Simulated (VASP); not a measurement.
All values below come from revPBE GGA, VASP's PBE PAW potentials (set 64) (plane waves; VASP).

The input files of a VASP run:

INCAR:
```
! general
SYSTEM =Ge3N4
PREC   =Accurate
ENCUT  =400
LREAL  =Auto
LASPH  =T

! electronic loop
EDIFF  =1E-6   ! SCF stop (eV)
NELM   =100
ALGO   =Normal   ! blocked Davidson
LMAXMIX=4   ! l cut-off of mixed one-centre charges

! smearing
ISMEAR =0   ! Gaussian
SIGMA  =0.02   ! width (eV)

! functional
GGA    =RE   ! revPBE

! ions
ISIF   =2

! output
LWAVE  =F
LCHARG =F
```

**POSCAR**
```
Ge3N4
1
    0.0000000000     4.1948900000     4.1948900000
    4.1948900000     0.0000000000     4.1948900000
    4.1948900000     4.1948900000     0.0000000000
Ge N
6 8
Direct
  0.6250000000   0.6250000000   0.6250000000
  0.1250000000   0.6250000000   0.6250000000
  0.6250000000   0.6250000000   0.1250000000
  0.6250000000   0.1250000000   0.6250000000
  0.0000000000   0.0000000000   0.0000000000
  0.2500000000   0.2500000000   0.2500000000
  0.3831600000   0.8505200000   0.3831600000
  0.8668400000   0.8668400000   0.8668400000
  0.8505200000   0.3831600000   0.3831600000
  0.8668400000   0.8668400000   0.3994800000
  0.3831600000   0.3831600000   0.8505200000
  0.3994800000   0.8668400000   0.8668400000
  0.3831600000   0.3831600000   0.3831600000
  0.8668400000   0.3994800000   0.8668400000
```

KPOINTS:
```
Regular mesh
0
gamma
 4 4 4
0 0 0
```

POTCAR, in this order: Ge_d N (PBE.64 set). Program: vasp_std.

At this cut-off the stress carries a Pulay error, which pulls relaxed volumes low.

Predict the energy per atom (σ→0), pressure.

```yaml
energy per atom (σ→0): -6268 meV/atom
pressure: -7.24 GPa
```

### OSZICAR
```
...
DAV:   8    -0.877550841627E+02    0.25564E-01   -0.33034E-01  1648   0.573E+00    0.108E+00
DAV:   9    -0.877513399188E+02    0.37442E-02   -0.72975E-02  1680   0.208E+00    0.306E-01
DAV:  10    -0.877526241241E+02   -0.12842E-02   -0.76352E-03  1600   0.641E-01    0.144E-01
DAV:  11    -0.877531745039E+02   -0.55038E-03   -0.17079E-03  1360   0.320E-01    0.381E-02
DAV:  12    -0.877531924725E+02   -0.17969E-04   -0.64298E-05  1432   0.463E-02    0.142E-02
DAV:  13    -0.877532040093E+02   -0.11537E-04   -0.16087E-05  1312   0.224E-02    0.604E-03
DAV:  14    -0.877532034394E+02    0.56992E-06   -0.10734E-06   896   0.874E-03
   1 F= -.87753203E+02 E0= -.87753203E+02  d E =-.258889E-30
```

The structure is the cubic spinel phase from a computed database's Ge3N4 entry, with its cell scaled, so the pressure mostly reflects a stretched cell; how it stands against other phases isn't given here. The cell was not relaxed at this level.
